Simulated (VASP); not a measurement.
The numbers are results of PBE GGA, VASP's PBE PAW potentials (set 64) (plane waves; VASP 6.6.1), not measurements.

The input files of a VASP run:

### KPOINTS
```
K-points
0
gamma
12 12 1
0 0 0
```

File POSCAR:
```
Zn(001) slab
1
    2.6774529878     0.0000000000     0.0000000000
   -1.3387264939     2.3187427336     0.0000000000
    0.0000000000     0.0000000000    29.3389161460
Zn
6
Direct
  0.6666670000   0.3333330000   0.3759185155
  0.3333330000   0.6666670000   0.2910163983
  0.6666670000   0.3333330000   0.5409482755
  0.3333330000   0.6666670000   0.4590517245
  0.6666670000   0.3333330000   0.7089836017
  0.3333330000   0.6666670000   0.6240814845
```

### INCAR
```
SIGMA = 0.1
NELMIN = 4
ENCUT = 400   ! plane-wave cut-off (eV)
ISMEAR = 1   ! Methfessel-Paxton
LREAL = .FALSE.   ! projection in real space or not
IDIPOL = 3
SYSTEM = Zn(001) slab
PREC = Normal
LORBIT = 11
LMAXMIX = 4   ! l cut-off of mixed one-centre charges
LCHARG = .FALSE.
ALGO = Normal   ! blocked Davidson
LASPH = .TRUE.   ! aspherical one-centre terms
NELM = 100
LWAVE = .FALSE.
GGA = PE   ! PBE
LDIPOL = .TRUE.
EDIFF = 1E-6
LVHAR = .TRUE.
DIPOL = 0.5 0.5 0.5
```

POTCAR, in this order: Zn (PBE.64 set). Program: vasp_std. Read from the step before: WAVECAR.

Output

File OSZICAR:
```
       N       E                     dE             d eps       ncg     rms          rms(c)
DAV:   1    -0.637771885903E+01   -0.63777E+01   -0.14550E-03  2422   0.887E-01    0.382E-02
DAV:   2    -0.637782310335E+01   -0.10424E-03   -0.67280E-03  2475   0.198E+00    0.545E-02
DAV:   3    -0.637753855416E+01    0.28455E-03   -0.20677E-03  2454   0.108E+00    0.224E-03
DAV:   4    -0.637753945153E+01   -0.89738E-06   -0.86198E-06  1718   0.238E-02
   1 F= -.63775395E+01 E0= -.63772444E+01  d E =-.885017E-03
```

File OUTCAR:
```
------------------------ aborting loop because EDIFF is reached ----------------------------------------
  FORCE on cell =-STRESS in cart. coord.  units (eV):
  Direction    XX          YY          ZZ          XY          YZ          ZX
  --------------------------------------------------------------------------------------
  Total       -2.0403153     -2.0403160      0.0638654      0.0000000      0.0000000      0.0000000
  in kB      -17.9468972    -17.9469039      0.5617690      0.0000000      0.0000000      0.0000000
  external PRESSURE =     -11.7773440 kB  Pullay stress =       0.0000000 kB
  volume of cell :      182.15
      direct lattice vectors                 reciprocal lattice vectors
     2.677452988  0.000000000  0.000000000     0.373489284  0.215634099  0.000000000
    -1.338726494  2.318742734  0.000000000     0.000000000  0.431268198  0.000000000
     0.000000000  0.000000000 29.338916146     0.000000000  0.000000000  0.034084422
 POSITION                                       TOTAL-FORCE (eV/Angst)
 -----------------------------------------------------------------------------------
      1.33873      0.77291     11.02904         0.000000      0.000000     -0.024795
     -0.00000      1.54583      8.53811        -0.000000      0.000000     -0.008072
      1.33873      0.77291     15.87084         0.000000      0.000000      0.027875
     -0.00000      1.54583     13.46808         0.000000     -0.000000     -0.027875
      1.33873      0.77291     20.80081        -0.000000     -0.000000      0.008072
     -0.00000      1.54583     18.30987        -0.000000     -0.000000      0.024795
 -----------------------------------------------------------------------------------
    total drift:                                0.000000      0.000000      0.000000
  FREE ENERGIE OF THE ION-ELECTRON SYSTEM (eV)
  ---------------------------------------------------
  free  energy   TOTEN  =        -6.3775394515 eV

  energy  without entropy=       -6.3766544341  energy(sigma->0) =       -6.37724445

 total charge

# of ion       s       p       d       tot
------------------------------------------
    1        0.597   0.437   9.719  10.753
    2        0.604   0.393   9.715  10.712
    3        0.590   0.452   9.721  10.763
    4        0.590   0.452   9.721  10.763
    5        0.604   0.393   9.715  10.712
    6        0.597   0.437   9.719  10.753
--------------------------------------------------
tot          3.582   2.565  58.309  64.456
```
(Selected blocks of OUTCAR.)

The cell is a thin slab with vacuum, built from Zn (hcp): (001) face.
